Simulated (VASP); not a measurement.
OSZICAR of a VASP run on CaF2 (fluorite):

File OSZICAR:
```
       N       E                     dE             d eps       ncg     rms          rms(c)
DAV:   1     0.242142286938E+03    0.24214E+03   -0.15313E+04   640   0.176E+03
DAV:   2    -0.874645454300E+01   -0.25089E+03   -0.24676E+03   832   0.422E+02
DAV:   3    -0.186043493321E+02   -0.98579E+01   -0.98499E+01   760   0.951E+01
DAV:   4    -0.189483647981E+02   -0.34402E+00   -0.34397E+00  1048   0.132E+01
DAV:   5    -0.189503984484E+02   -0.20337E-02   -0.20336E-02   744   0.110E+00    0.734E+00
DAV:   6    -0.178715826921E+02    0.10788E+01   -0.56189E+00   664   0.175E+01    0.302E+00
DAV:   7    -0.178585910978E+02    0.12992E-01   -0.15310E-01   808   0.376E+00    0.161E+00
DAV:   8    -0.178657879650E+02   -0.71969E-02   -0.27820E-02   840   0.215E+00    0.179E-01
DAV:   9    -0.178691002839E+02   -0.33123E-02   -0.66991E-03   840   0.649E-01    0.136E-01
DAV:  10    -0.178697518492E+02   -0.65157E-03   -0.10646E-03   776   0.252E-01    0.333E-02
DAV:  11    -0.178697495307E+02    0.23185E-05   -0.11453E-04   816   0.992E-02    0.908E-03
DAV:  12    -0.178697552410E+02   -0.57103E-05   -0.19001E-05   784   0.369E-02    0.354E-03
DAV:  13    -0.178697553320E+02   -0.91039E-07   -0.25212E-06   832   0.128E-02
   1 F= -.16686666E+02 E0= -.16686666E+02  d E =-.166867E+02
```

Task: Which electronic solver shows in the log?

Result: It is blocked Davidson (ALGO = Normal, or the opening steps of other solvers). The INCAR had ALGO = Normal.

Task: Can the final energy be trusted as converged?

Result: The calculation finished and met its thresholds. It stopped with EDIFF = 1E-6, NELM = 100, NSW = 40 and EDIFFG = -0.02 after 1 ionic step (PBEsol GGA, plane waves, VASP's PBE PAW potentials (set 64)).

The compound is CaF2 in the fluorite structure. This run, like the relaxation before it, is under an external pressure of 5 GPa (PSTRESS = 50), so the F on the last line is the enthalpy E + pV, while the last DAV line gives the energy without pV.
